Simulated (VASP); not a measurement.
OSZICAR of a VASP run on Li2O (antifluorite):

File OSZICAR:
```
       N       E                     dE             d eps       ncg     rms          rms(c)
DAV:   1     0.458940543358E+02    0.45894E+02   -0.65816E+03  1180   0.141E+03
DAV:   2    -0.106578769850E+02   -0.56552E+02   -0.54399E+02  1398   0.254E+02
DAV:   3    -0.160547087851E+02   -0.53968E+01   -0.53764E+01  2124   0.657E+01
DAV:   4    -0.161107186057E+02   -0.56010E-01   -0.55957E-01  1578   0.823E+00
DAV:   5    -0.161110862323E+02   -0.36763E-03   -0.36761E-03  1806   0.530E-01    0.757E+00
DAV:   6    -0.143265032303E+02    0.17846E+01   -0.10061E+01  1182   0.201E+01    0.291E+00
DAV:   7    -0.142933278738E+02    0.33175E-01   -0.24457E-01  1392   0.422E+00    0.149E+00
DAV:   8    -0.142926259896E+02    0.70188E-03   -0.61042E-02  1368   0.313E+00    0.357E-01
DAV:   9    -0.142915341403E+02    0.10918E-02   -0.80063E-03  1604   0.821E-01    0.110E-01
DAV:  10    -0.142920280302E+02   -0.49389E-03   -0.99714E-04  1284   0.268E-01    0.396E-02
DAV:  11    -0.142920236482E+02    0.43820E-05   -0.58456E-05  1570   0.980E-02    0.861E-03
DAV:  12    -0.142920249934E+02   -0.13452E-05   -0.64137E-06  1416   0.268E-02    0.243E-03
DAV:  13    -0.142920251364E+02   -0.14296E-06   -0.27760E-07  1782   0.524E-03    0.181E-03
DAV:  14    -0.142920252222E+02   -0.85849E-07   -0.63946E-08  1322   0.264E-03
   1 F= -.14292025E+02 E0= -.14292025E+02  d E =-.100790E-27
```

**Question.** Which electronic solver shows in the log?

**Answer.** It is blocked Davidson (ALGO = Normal, or the opening steps of other solvers). The INCAR had ALGO = Normal.

**Question.** Can the final energy be trusted as converged?

**Answer.** The run converged. It stopped with EDIFF = 1E-7, NELM = 100 (PBE GGA, plane waves, VASP's PBE PAW potentials (set 64)).

The compound is Li2O in the antifluorite structure. This cell was strained or had an atom moved on purpose.
